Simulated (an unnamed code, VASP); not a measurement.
# Ti3S2N2: VASP beside the unnamed code, part 2 of 2

Wanted: the spread between two codes on one cell, functional and k mesh. The structure shown is the end of the unnamed-code relaxation below.

VASP 6.6.1 and the unnamed code.

So far: The starting structure; the unnamed code: relaxation, PBEsol.

## Step 3: VASP: single point, PBEsol

Level of this step: PBEsol, zero-moment start; plane waves and PAW (S, Ti_sv, N) (VASP).

The same cell, functional, mesh and smearing now go to VASP, with its own data sets.

Lines of VASP's logs that name or quote its potential files are left out.

INCAR

```
SYSTEM = Ti3S2N2
PREC = Accurate
ENCUT = 600
EDIFF = 1E-06
NELM = 200
ISMEAR = -1
SIGMA = 0.05
LREAL = .FALSE.
ALGO = Normal
GGA = PS
NBANDS = 39
ISPIN = 2
MAGMOM = -0 -0 0 0 0 -0 -0
LASPH = .TRUE.
LMAXMIX = 4
LORBIT = 11
LWAVE = .FALSE.
LCHARG = .FALSE.
ISIF = 2
GGA_COMPAT = .FALSE.
KPAR = 2
```

POSCAR

```
Ti3S2N2
1.0
    3.0897552952      0.0000000000      0.0000000000
   -1.5448776476      2.6758065771      0.0000000000
    0.0000000000      0.0000000000     22.8000000000
S Ti N
2 3 2
Direct
    0.6666666667      0.3333333333      0.6708395942
    0.6666666667      0.3333333333      0.3291604058
    0.3333333334      0.6666666666      0.6018696568
    0.6666666667      0.3333333333      0.5000000000
    0.0000000000      1.0000000000      0.3981303432
    0.0000000000      1.0000000000      0.5527441344
    0.3333333334      0.6666666666      0.4472558656
```

KPOINTS

```
Automatic mesh
0
Gamma
12 12 1
0 0 0
```

Potentials, in the order of the species: S, Ti_sv and N (PBE family, release 64).

Started as:

```sh
> mpirun -np 2 vasp_std
```

Numbers of over 12 decimals in the logs are rounded to 6 here.

What it wrote:

```text
[banner, memory and clock lines left out]
running    2 mpi-ranks, on    1 nodes
 distrk:  each k-point on    1 cores,    2 groups
 distr:  one band on    1 cores,    1 groups

 POSCAR found type information on POSCAR S TiN
 POSCAR found :  3 types and       7 ions
|                                                                             |
|               ----> ADVICE to this user running VASP <----                  |
|                                                                             |
|     You enforced a specific xc type in the INCAR file but a different       |
|     [... a line on the potential file left out ...]
|     I HOPE YOU KNOW WHAT YOU ARE DOING!                                     |
|                                                                             |

 LDA part: xc-table for (Slater+PW92), standard interpolation
 POSCAR, INCAR and KPOINTS ok, starting setup
 FFT: planning ... GRIDC
 FFT: planning ... GRID_SOFT
 FFT: planning ... GRID
 WAVECAR not read
 entering main loop
       N       E                     dE             d eps       ncg     rms          rms(c)
DAV:   1     0.793186945116E+03    0.79319E+03   -0.31379E+04  3188   0.164E+03
DAV:   2     0.483086777398E+02   -0.74488E+03   -0.71765E+03  3295   0.486E+02
DAV:   3    -0.623733527364E+02   -0.11068E+03   -0.10850E+03  4625   0.170E+02
DAV:   4    -0.737841839557E+02   -0.11411E+02   -0.11384E+02  4729   0.479E+01
DAV:   5    -0.749132394543E+02   -0.11291E+01   -0.11288E+01  4502   0.127E+01    0.312E+01
DAV:   6    -0.639273045795E+02    0.10986E+02   -0.88522E+01  4422   0.661E+01    0.133E+01
DAV:   7    -0.630368147312E+02    0.89049E+00   -0.24318E+01  4218   0.324E+01    0.927E+00
DAV:   8    -0.624161918945E+02    0.62062E+00   -0.52668E+00  4249   0.147E+01    0.445E+00
DAV:   9    -0.624272712393E+02   -0.11079E-01   -0.72668E-01  4417   0.631E+00    0.250E+00
DAV:  10    -0.623894838018E+02    0.37787E-01   -0.45232E-01  4161   0.893E+00    0.173E+00
DAV:  11    -0.623629380669E+02    0.26546E-01   -0.18658E-01  4192   0.355E+00    0.916E-01
DAV:  12    -0.623588774957E+02    0.40606E-02   -0.22291E-02  3935   0.116E+00    0.447E-01
DAV:  13    -0.623576226899E+02    0.12548E-02   -0.68965E-03  4472   0.673E-01    0.101E-01
DAV:  14    -0.623577553195E+02   -0.13263E-03   -0.10284E-03  4249   0.188E-01    0.626E-02
[...]
DAV:  21    -0.623583649290E+02   -0.28130E-04   -0.23494E-06  2756   0.848E-03    0.373E-03
DAV:  22    -0.623583812431E+02   -0.16314E-04   -0.20071E-06  2567   0.638E-03    0.220E-03
DAV:  23    -0.623583911753E+02   -0.99322E-05   -0.29541E-07  2207   0.305E-03    0.223E-03
DAV:  24    -0.623584107434E+02   -0.19568E-04   -0.85612E-07  2339   0.431E-03    0.153E-03
DAV:  25    -0.623584192422E+02   -0.84988E-05   -0.37915E-07  2268   0.200E-03    0.981E-04
DAV:  26    -0.623584224569E+02   -0.32147E-05   -0.15611E-07  2107   0.122E-03    0.355E-04
DAV:  27    -0.623584235397E+02   -0.10828E-05   -0.76952E-08  1918   0.854E-04    0.191E-04
DAV:  28    -0.623584236723E+02   -0.13254E-06   -0.16832E-08  1713   0.487E-04
   1 F= -.62358424E+02 E0= -.62347780E+02  d E =-.212878E-01  mag=    -0.0000
```

Hardware: 2 MPI ranks of Intel Xeon Platinum 8488C (Sapphire Rapids), shared host.

OUTCAR, selected parts (step 3):

```text
ion  position               nearest neighbor table
   1  0.667  0.333  0.671-   3 2.38   3 2.38   3 2.38
   2  0.667  0.333  0.329-   5 2.38   5 2.38   5 2.38
   3  0.333  0.667  0.602-   6 2.11   6 2.11   6 2.11   1 2.38   1 2.38   1 2.38
   4  0.667  0.333  0.500-   6 2.15   7 2.15   7 2.15   6 2.15   7 2.15   6 2.15
   5  0.000  0.000  0.398-   7 2.11   7 2.11   7 2.11   2 2.38   2 2.38   2 2.38
   6  0.000  0.000  0.553-   3 2.11   3 2.11   3 2.11   4 2.15   4 2.15   4 2.15
   7  0.333  0.667  0.447-   5 2.11   5 2.11   5 2.11   4 2.15   4 2.15   4 2.15

  LATTYP: Found a hexagonal cell.
 ALAT       =     3.0897552952
 C/A-ratio  =     7.3792251559

 Subroutine GETGRP returns: Found 12 space group operations
 (whereof  6 operations were pure point group operations)

The static configuration has the point symmetry C_3v.
 The point group associated with its full space group is D_3d.

 Found     19 irreducible k-points:

   k-points           NKPTS =     19   k-points in BZ     NKDIM =     19   number of bands    NBANDS=     39

   dimension x,y,z NGX =    28 NGY =   28 NGZ =  192
   dimension x,y,z NGXF=    56 NGYF=   56 NGZF=  384

   ENCUT  =  600.0 eV  44.10 Ry    6.64 a.u.   6.17  6.17 45.54*2*pi/ulx,y,z

   NELECT =      58.0000    total number of electrons

 k-points in reciprocal lattice and weights: Automatic mesh
   0.00000000  0.00000000  0.00000000       0.007
   0.08333333  0.00000000  0.00000000       0.042
   0.16666667  0.00000000  0.00000000       0.042
   0.25000000  0.00000000  0.00000000       0.042
   0.33333333  0.00000000  0.00000000       0.042
   0.41666667  0.00000000  0.00000000       0.042
   0.50000000  0.00000000  0.00000000       0.021
   0.08333333  0.08333333  0.00000000       0.042
   0.16666667  0.08333333  0.00000000       0.083
[...]
0.33333333  0.25000000  0.00000000       0.083
   0.33333333  0.33333333  0.00000000       0.014

 average (electrostatic) potential at core
       1 -90.1495       2 -90.1495       3 -80.0091       4 -80.3121       5 -80.0091
       6 -68.4607       7 -68.4608

 E-fermi :   1.0928

 spin component 1
 k-point     1 :       0.0000    0.0000    0.0000
  band No.  band energies     occupation
    ...
     24      -1.0087      1.00000
     25       0.2904      1.00000
     26       0.2904      1.00000
     27       0.8383      0.99388
     28       0.8383      0.99388
     29       1.1810      0.14619
     30       1.2347      0.05533
     31       1.2347      0.05533
     32       1.8150      0.00000
     33       1.8150      0.00000
    ...

 k-point     2 :       0.0833    0.0000    0.0000
  band No.  band energies     occupation
    ...
     25       0.0676      1.00000
     26       0.2734      1.00000
     27       0.2767      1.00000
     28       0.4640      1.00000
     29       0.9141      0.97274
     30       1.4277      0.00123
     31       1.5351      0.00014
     32       1.8172      0.00000
     33       2.0404      0.00000
     34       2.3530      0.00000
    ...

 k-point     3 :       0.1667    0.0000    0.0000
  band No.  band energies     occupation
    ...
     25      -0.7255      1.00000
     26      -0.3553      1.00000
     27       0.0458      1.00000
     28       0.2282      1.00000
     29       0.3793      1.00000
     30       1.4975      0.00031
     31       1.6817      0.00001
     32       1.8816      0.00000
     33       2.6652      0.00000
     34       2.6842      0.00000
    ...

 k-point     4 :       0.2500    0.0000    0.0000
  band No.  band energies     occupation
    ...
     25      -1.3563      1.00000
     26      -0.9337      1.00000
     27      -0.1618      1.00000
     28      -0.1035      1.00000
     29       0.0303      1.00000
     30       1.4654      0.00058
     31       1.8061      0.00000
     32       2.1393      0.00000
     33       2.7867      0.00000
     34       2.8606      0.00000
    ...

 k-point     5 :       0.3333    0.0000    0.0000
  band No.  band energies     occupation
    ...
     25      -1.8142      1.00000
     26      -1.1941      1.00000
     27      -0.4724      1.00000
     28      -0.2818      1.00000
     29      -0.1189      1.00000
     30       1.2519      0.03982
     31       2.2414      0.00000
     32       2.4719      0.00000
     33       2.9045      0.00000
     34       2.9086      0.00000
    ...

 k-point     6 :       0.4167    0.0000    0.0000
  band No.  band energies     occupation
    ...
     25      -2.0268      1.00000
     26      -1.3110      1.00000
     27      -0.6619      1.00000
     28      -0.3461      1.00000
     29      -0.1902      1.00000
     30       1.1317      0.31476
     31       2.6126      0.00000
     32       2.6549      0.00000
     33       3.0469      0.00000
     34       3.1174      0.00000
    ...

  Total        0.0781779      0.0781779      0.0430292     -0.0000000      0.0000000      0.0000000
  in kB        0.6644787      0.6644787      0.3657299     -0.0000000      0.0000000      0.0000000
  external PRESSURE =       0.5648957 kB  Pullay stress =       0.0000000 kB

  energy-cutoff  :      600.00
  volume of cell :      188.50
      direct lattice vectors                 reciprocal lattice vectors
     3.089755295  0.000000000  0.000000000     0.323650226  0.186859545  0.000000000
    -1.544877648  2.675806577  0.000000000     0.000000000  0.373719090  0.000000000
     0.000000000  0.000000000 22.800000000     0.000000000  0.000000000  0.043859649

 POSITION                                       TOTAL-FORCE (eV/Angst)
 -----------------------------------------------------------------------------------
      1.54488      0.89194     15.29514         0.000000     -0.000000      0.015082
      1.54488      0.89194      7.50486        -0.000000     -0.000000     -0.015082
      0.00000      1.78387     13.72263         0.000000     -0.000000      0.006231
      1.54488      0.89194     11.40000        -0.000000     -0.000000     -0.000000
      0.00000      0.00000      9.07737        -0.000000      0.000000     -0.006231
      0.00000      0.00000     12.60257        -0.000000      0.000000     -0.007700
      0.00000      1.78387     10.19743         0.000000     -0.000000      0.007700
 -----------------------------------------------------------------------------------
    total drift:                               -0.000001      0.000001      0.000056

  FREE ENERGIE OF THE ION-ELECTRON SYSTEM (eV)
  ---------------------------------------------------
  free  energy   TOTEN  =       -62.3584236723 eV

  energy  without entropy=      -62.3371359118  energy(sigma->0) =      -62.34777979

 total charge
# of ion       s       p       d       tot
------------------------------------------
    1        1.362   2.347   0.000   3.709
    2        1.362   2.347   0.000   3.709
    3        2.199   6.236   1.976  10.411
    4        2.178   6.215   1.979  10.371
    5        2.199   6.236   1.976  10.411
    6        1.240   2.462   0.000   3.701
    7        1.240   2.462   0.000   3.701
--------------------------------------------------
tot         11.778  28.305   5.931  46.015

 magnetization (x)
# of ion       s       p       d       tot
------------------------------------------
    1       -0.000   0.000   0.000   0.000
    2       -0.000   0.000   0.000   0.000
    3       -0.000  -0.000  -0.000  -0.000
    4       -0.000  -0.000  -0.000  -0.000
    5       -0.000  -0.000  -0.000  -0.000
    6        0.000   0.000   0.000   0.000
    7        0.000   0.000   0.000   0.000
--------------------------------------------------
tot         -0.000   0.000  -0.000  -0.000

[... 3 further parts left out ...]
```

This run allows spin, but its moments start at zero, where symmetry between the spins tends to hold them, although Ti can carry a moment.

## Step 4: Differences

Known differences besides the potentials themselves: the cutoff is 420 eV in the unnamed code and 600 eV in VASP; the unnamed code makes its cores anew for this functional, VASP keeps those of its PBE data sets; the unnamed code's pressure holds a Pulay correction, VASP's none. Total energies have different zeros and are not compared.

The two programs side by side:

```tsv
quantity	unnamed code	VASP	difference
pressure (GPa)	0.00	0.06	-0.06
```

The largest component of a force difference here is 14 meV/Å. Where the cell holds vacuum, a pressure given here is an average over it and none of the material.

## Step 5: What came out

```
difference in pressure (single point, PBEsol) : -0.058 GPa
```

In words: The difference in pressure is -0.058 GPa (single point, PBEsol), within the 1 GPa picked in this series as the mark of a large difference. How closely two codes agree says nothing of how well the functional describes the real material.

[Lines on the potential files, build, host, timing and source positions are cut from VASP's logs without a mark.]

[Logs are printed without paths, hosts, clocks, repeated set-up lines and the standing remarks that a program may print on its own settings, such as how far it seeks lower states.]

[Hosts, paths, dates, database ids (printed as entryN), source tags and the programs' standing remarks are cut or masked in the printed files.]

[VASP runs that did not converge can be left out without a line of their own.]
